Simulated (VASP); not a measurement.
# CoRe (R-3m) in VASP: single point with r2SCAN

Aim: the single point of CoRe with r2SCAN.

Program: VASP 6.6.1. These are calculated values, not measurements. Logs are shortened: lines on timing, memory, paths and dates and some standing lists are left out, and cuts for length are marked.

## (1) The cell of the first run

The structure is trigonal, space group R-3m (No. 166). The conventional cell has a = 2.651 Å, b = 2.651 Å, c = 12.723 Å, α = 90.00°, β = 90.00°, γ = 120.00°. Co (site symmetry -3m) has 6 Re at 2.62 Å and 6 Co at 2.65 Å within 3.4 Å. Re (site symmetry -3m) has 6 Co at 2.62 Å and 6 Re at 2.65 Å within 3.4 Å.

## (2) Single point, r2SCAN

File POSCAR:

```
CoRe
1.0
   -1.8237731796     -1.8237731796     -3.6982957988
   -1.8237731796     -3.6982957988     -1.8237731796
   -3.6982957988     -1.8237731796     -1.8237731796
Co Re
1 1
Direct
    0.0000000000      0.0000000000      0.0000000000
    0.5000000000      0.5000000000      0.5000000000
```

File INCAR.step1:

```
SYSTEM = CoRe
PREC = Accurate
ENCUT = 520
ISMEAR = 0
SIGMA = 0.1
LREAL = .FALSE.
LASPH = .TRUE.
NELM = 100
NBANDS = 15
GGA = PE
ALGO = Normal
EDIFF = 1E-4
LWAVE = .TRUE.
LCHARG = .FALSE.
```

File INCAR.step2:

```
SYSTEM = CoRe
PREC = Accurate
ENCUT = 520
EDIFF = 1E-7
ISMEAR = 0
SIGMA = 0.1
LREAL = .FALSE.
LASPH = .TRUE.
NELM = 100
ALGO = Normal
ISIF = 2
LWAVE = .FALSE.
LCHARG = .TRUE.
METAGGA = R2SCAN
LMIXTAU = .TRUE.
LELF = .TRUE.
LVHAR = .TRUE.
NBANDS = 15
ISTART = 1
```

File KPOINTS:

```
Automatic mesh
0
G
  18 18 18
  0 0 0
```

Potentials or basis: VASP PAW PBE potentials, release 64 (Co, Re).

Started as:

```console
cat potpaw_PBE.64/Co/POTCAR potpaw_PBE.64/Re/POTCAR > POTCAR
cp INCAR.step1 INCAR
mpirun -np 1 vasp_std > vasp.out
cp INCAR.step2 INCAR
mpirun -np 1 vasp_std > vasp.out
```

OUTCAR:

```text
SYSTEM = CoRe
   PREC = Accurate
   ENCUT = 520
   EDIFF = 1E-7
   ISMEAR = 0
   LREAL = .FALSE.
   LASPH = .TRUE.
   NELM = 100
   ISIF = 2
   METAGGA = R2SCAN
   ISTART = 1

 ion  position               nearest neighbor table
   1  0.000  0.000  0.000-   2 2.62   2 2.62   2 2.62   2 2.62   2 2.62   2 2.62
   2  0.500  0.500  0.500-   1 2.62   1 2.62   1 2.62   1 2.62   1 2.62   1 2.62

  LATTYP: Found a trigonal (rhomboedric) cell.
 ALAT       =     4.5088456435
 COS(alpha) =     0.8271574620

  Lattice vectors:

 A1 = (  -1.8237731796,  -1.8237731796,  -3.6982957988)
 A2 = (  -1.8237731796,  -3.6982957988,  -1.8237731796)
 A3 = (  -3.6982957988,  -1.8237731796,  -1.8237731796)

Analysis of symmetry for initial positions (statically):
=====================================================================
 Subroutine PRICEL returns:
 Original cell was already a primitive cell.

 Routine SETGRP: Setting up the symmetry group for a
 trigonal (rhombohedral) supercell.

 Subroutine GETGRP returns: Found 12 space group operations
 (whereof 12 operations were pure point group operations)
 out of a pool of 12 trial point group operations.

The static configuration has the point symmetry D_3d.

Analysis of symmetry for dynamics (positions and initial velocities):
=====================================================================
 Subroutine PRICEL returns:
 Original cell was already a primitive cell.

 Routine SETGRP: Setting up the symmetry group for a
 trigonal (rhombohedral) supercell.

 Subroutine GETGRP returns: Found 12 space group operations
 (whereof 12 operations were pure point group operations)
 out of a pool of 12 trial point group operations.

The dynamic configuration has the point symmetry D_3d.

 Subroutine INISYM returns: Found 12 space group operations
 (whereof 12 operations are pure point group operations),
 and found     1 'primitive' translations

----------------------------------------------------------------------------------------

                                     Primitive cell

  volume of cell :      25.8121

  direct lattice vectors                    reciprocal lattice vectors
    -1.823773180 -1.823773180 -3.698295799     0.132445909  0.132445909 -0.401023248
    -1.823773180 -3.698295799 -1.823773180     0.132445909 -0.401023248  0.132445909
    -3.698295799 -1.823773180 -1.823773180    -0.401023248  0.132445909  0.132445909

  length of vectors
     4.508845643  4.508845643  4.508845643     0.442609854  0.442609854  0.442609854

  position of ions in fractional coordinates (direct lattice)
     0.000000000  0.000000000  0.000000000
     0.500000000  0.500000000  0.500000000

  ion indices of the primitive-cell ions
   primitive index   ion index
                 1           1
                 2           2

----------------------------------------------------------------------------------------

 KPOINTS: Automatic mesh

Automatic generation of k-mesh.
 Grid dimensions read from file:
 generate k-points for:   18   18   18

 Generating k-lattice:

  Cartesian coordinates                     Fractional coordinates (reciprocal lattice)
     0.007358106  0.007358106 -0.022279069     0.055555556  0.000000000  0.000000000
     0.007358106 -0.022279069  0.007358106     0.000000000  0.055555556  0.000000000
    -0.022279069  0.007358106  0.007358106     0.000000000  0.000000000  0.055555556

  Length of vectors
     0.024589436  0.024589436  0.024589436

  Shift w.r.t. Gamma in fractional coordinates (k-lattice)
     0.000000000  0.000000000  0.000000000

 Subroutine IBZKPT returns following result:
 ===========================================

 Found    580 irreducible k-points:

 Following reciprocal coordinates:
            Coordinates               Weight
  0.000000  0.000000  0.000000      1.000000
  0.055556 -0.000000 -0.000000      6.000000
  0.111111 -0.000000 -0.000000      6.000000
  0.166667 -0.000000 -0.000000      6.000000
  0.222222  0.000000  0.000000      6.000000
  0.277778 -0.000000 -0.000000      6.000000
[... 16 lines left out ...]
 -0.277778  0.055556 -0.000000     12.000000
 -0.222222  0.055556 -0.000000     12.000000
 [... further k-points ...]
   k-points           NKPTS =    580   k-points in BZ     NKDIM =    580   number of bands    NBANDS=     15
   number of dos      NEDOS =    301   number of ions     NIONS =      2
   total plane-waves  NPLWV =  46656
   dimension x,y,z NGX =    36 NGY =   36 NGZ =   36
   dimension x,y,z NGXF=    72 NGYF=   72 NGZF=   72
   ions per type =               1   1
   NGX,Y,Z   is equivalent  to a cutoff of  13.27, 13.27, 13.27 a.u.
   NGXF,Y,Z  is equivalent  to a cutoff of  26.55, 26.55, 26.55 a.u.
 SYSTEM =  CoRe
   PREC   = accura    normal or accurate (medium, high low for compatibility)
   ISTART =      1    job   : 0-new  1-cont  2-samecut
   ICHARG =      0    charge: 1-file 2-atom 10-const
   ISPIN  =      1    spin polarized calculation?
   LNONCOLLINEAR =      F non collinear calculations
   LSORBIT =      F    spin-orbit coupling
   LASPH  =      T    aspherical Exc in radial PAW
   ENCUT  =  520.0 eV  38.22 Ry    6.18 a.u.   8.38  8.38  8.38*2*pi/ulx,y,z
   NELM   =    100;   NELMIN=  2; NELMDL=  0     # of ELM steps
   EDIFF  = 0.1E-06   stopping-criterion for ELM
   LREAL  =      F    real-space projection
   EDIFFG = 0.1E-05   stopping-criterion for IOM
   NSW    =      0    number of steps for IOM
   IBRION =     -1    ionic relax: 0-MD 1-quasi-New 2-CG
   NFREE  =      0    steps in history (QN), initial steepest desc. (CG)
   ISIF   =      2    stress and relaxation
   ISYM   =      2    0-nonsym 1-usesym 2-fastsym
   POTIM  = 0.5000    time-step for ionic-motion
   TEBEG  =    0.0;   TEEND  =   0.0 temperature during run
   PSTRESS=    0.0 pullay stress
   NELECT =      16.0000    total number of electrons
   NUPDOWN=      -1.0000    fix difference up-down
   EMIN   =  10.00;   EMAX   =-10.00  energy-range for DOS
   EFERMI =   0.00;   METHOD = LEGACY
   ISMEAR =     0;   SIGMA  =   0.10  broadening in eV -4-tet -1-fermi 0-gaus
   EFERMI_NEDOS =   21; number of points for ismear=-14 and -15
   IALGO  =     38    algorithm
   IMIX   =      4    mixing-type and parameters
     AMIX     =   0.40;   BMIX     =  1.00
     AMIX_MAG =   1.60;   BMIX_MAG =  1.00
  volume/ion in A,a.u.               =      12.91        87.09
  Fermi-wavevector in a.u.,A,eV,Ry     =   1.395856  2.637785 26.509768  1.948413
  Thomas-Fermi vector in A             =   2.519267
   LORBIT       =      0    0 simple, 1 ext, 2 COOP (PROOUT), +10 PAW based schemes
   METAGGA = R2SCAN    functional components
   LHFCALC =     F    Hartree Fock is set to
   AEXX    =    0.0000 exact exchange contribution
   IVDW    =     0    specifies the selected vdW correction
   LEPSILON=     F    determine dielectric tensor
   LRPA    =     F    only Hartree local field effects (RPA)
 non-spin polarized calculation
 Gauss-broadening in eV      SIGMA  =   0.10
  energy-cutoff  :      520.00
  volume of cell :       25.81
 maximum number of plane-waves:       710
 NGX is ok and might be reduce to    36
   NGX = 17   NGY = 17   NGZ = 17

 number of electron      15.9999999 magnetization

 Free energy of the ion-electron system (eV)
  ---------------------------------------------------
  ext. energy  EPLUGINS =         0.00000000
  ---------------------------------------------------
  free energy    TOTEN  =       -65.05100485 eV

  energy without entropy =      -65.03495049  energy(sigma->0) =      -65.04297767

 E-fermi :   8.6782     XC(G=0): -14.7441

 val. band max:        8.6772405631   @ k =   0.2778   0.2778   0.1111
 cond. band min:       8.6791981451   @ k =  -0.0556   0.0556   0.0556
 fundamental gap:      0.0019575819
 Fermi energy:         8.6782449826

 k-point     1 :       0.0000    0.0000    0.0000
  band No.  band energies     occupation
      1      -1.3703      2.00000
      2       2.4965      2.00000
      3       6.4311      2.00000
      4       6.4311      2.00000
      5       6.9595      2.00000
      6       6.9662      2.00000
      7       6.9662      2.00000
      8       8.5127      1.98078
      9       8.5127      1.98078
     10       8.8573      0.01136
     11      11.5367      0.00000
     12      11.5367      0.00000
     13      18.0371      0.00000
     14      24.4136      0.00000
     15      27.8372      0.00000

 k-point     2 :       0.0556   -0.0000   -0.0000
  band No.  band energies     occupation
      1      -1.2294      2.00000
      2       2.6054      2.00000
      3       6.3259      2.00000
      4       6.5215      2.00000
      5       6.9002      2.00000
      6       6.9920      2.00000
      7       7.0026      2.00000
      8       8.2777      2.00000
      9       8.5555      1.91732
     10       8.6841      0.93394
     11      11.4754      0.00000
     12      11.9407      0.00000
     13      18.0408      0.00000
     14      24.7316      0.00000
     15      27.8706      0.00000

 k-point     3 :       0.1111   -0.0000   -0.0000
  band No.  band energies     occupation
      1      -0.8213      2.00000
      2       2.9190      2.00000
      3       6.0366      2.00000
      4       6.6850      2.00000
      5       6.7580      2.00000
      6       7.0880      2.00000
      7       7.1150      2.00000
      8       7.6914      2.00000
      9       8.4419      1.99917
     10       8.7083      0.67120
     11      11.3004      0.00000
     12      12.8022      0.00000
     13      18.0746      0.00000
     14      25.5307      0.00000
     15      27.5640      0.00000

 k-point     4 :       0.1667   -0.0000   -0.0000
  band No.  band energies     occupation
      1      -0.1901      2.00000
      2       3.3801      2.00000
      3       5.6602      2.00000
      4       6.2698      2.00000
      5       7.0246      2.00000
      6       7.1524      2.00000
      7       7.2391      2.00000
      8       7.3234      2.00000
      9       8.2136      2.00000
     10       9.0445      0.00000
     11      11.0357      0.00000
     12      13.7417      0.00000
     13      18.2048      0.00000
     14      25.2006      0.00000
     15      27.2232      0.00000
[... 307 lines left out ...]
 k-point    22 :      -0.3333    0.0556   -0.0000
  band No.  band energies     occupation
      1       2.2708      2.00000
      2       4.0658      2.00000
      3       4.4628      2.00000
      4       6.0021      2.00000
      5       6.6423      2.00000
      6       6.6683      2.00000
      7       7.4772      2.00000
      8       8.3351      2.00000
      9       9.5293      0.00000
     10       9.8734      0.00000
     11      12.3257      0.00000
     12      16.2413      0.00000
     13      18.1305      0.00000
     14      20.6400      0.00000
     15      24.3565      0.00000

 k-point    23 :      -0.2778    0.0556   -0.0000
  band No.  band energies     occupation
      1       1.8080      2.00000
      2       4.0134      2.00000
      3       4.7201      2.00000
      4       5.8358      2.00000
      5       6.5854      2.00000
      6       6.9085      2.00000
      7       7.4165      2.00000
      8       8.0713      2.00000
      9       8.7184      0.56983
     10      10.1890      0.00000
     11      11.2883      0.00000
     12      15.8033      0.00000
     13      18.7489      0.00000
     14      20.9079      0.00000
     15      25.4560      0.00000

 k-point    24 :      -0.2222    0.0556   -0.0000
  band No.  band energies     occupation
      1       1.0525      2.00000
      2       4.0075      2.00000
      3       5.1200      2.00000
      4       5.6105      2.00000
      5       6.7192      2.00000
      6       7.0853      2.00000
      7       7.3674      2.00000
      8       7.7957      2.00000
      9       8.2377      2.00000
     10      10.2016      0.00000
     11      10.6126      0.00000
     12      15.2416      0.00000
     13      18.3868      0.00000
     14      22.5273      0.00000
     15      26.1073      0.00000

 [... further k-points ...]

------------------------ aborting loop because EDIFF is reached ----------------------------------------

  FORCE on cell =-STRESS in cart. coord.  units (eV):
  Direction    XX          YY          ZZ          XY          YZ          ZX
  --------------------------------------------------------------------------------------
  -------------------------------------------------------------------------------------
  Total       -1.1509651     -1.1509651     -1.1509651      0.0586440      0.0586440      0.0586440
  in kB      -71.4413731    -71.4413731    -71.4413731      3.6400795      3.6400795      3.6400795
  external PRESSURE =     -71.4413731 kB  Pullay stress =       0.0000000 kB

 VOLUME and BASIS-vectors are now :
 -----------------------------------------------------------------------------
  energy-cutoff  :      520.00
  volume of cell :       25.81
      direct lattice vectors                 reciprocal lattice vectors
    -1.823773180 -1.823773180 -3.698295799     0.132445909  0.132445909 -0.401023248
    -1.823773180 -3.698295799 -1.823773180     0.132445909 -0.401023248  0.132445909
    -3.698295799 -1.823773180 -1.823773180    -0.401023248  0.132445909  0.132445909

 POSITION                                       TOTAL-FORCE (eV/Angst)
 -----------------------------------------------------------------------------------
      0.00000      0.00000      0.00000        -0.000000      0.000000     -0.000000
     -3.67292     -3.67292     -3.67292         0.000000     -0.000000      0.000000
 -----------------------------------------------------------------------------------
    total drift:                                0.000000      0.000000     -0.000000

  FREE ENERGIE OF THE ION-ELECTRON SYSTEM (eV)
  ---------------------------------------------------
  free  energy   TOTEN  =       -65.0510048524 eV

  energy  without entropy=      -65.0349504927  energy(sigma->0) =      -65.04297767
```

It took 32 min on 1 thread of Intel Xeon Platinum 8259CL at 2.50GHz (Skylake/Cascade Lake), shared host; peak memory 0.43 GiB.

What came out:

```yaml
Free_energy: -65.0510 eV
Pressure: -7.1 GPa
Band_gap_on_the_k_mesh: zero (bands 8 and 9 overlap by 2.15 eV)
```

Caveat: the cell stands under tension; the PAW data sets were made with another functional, which shifts forces and pressure a little; spin-orbit coupling is left out, which moves the levels of the heavy elements; the run has no spin polarisation.
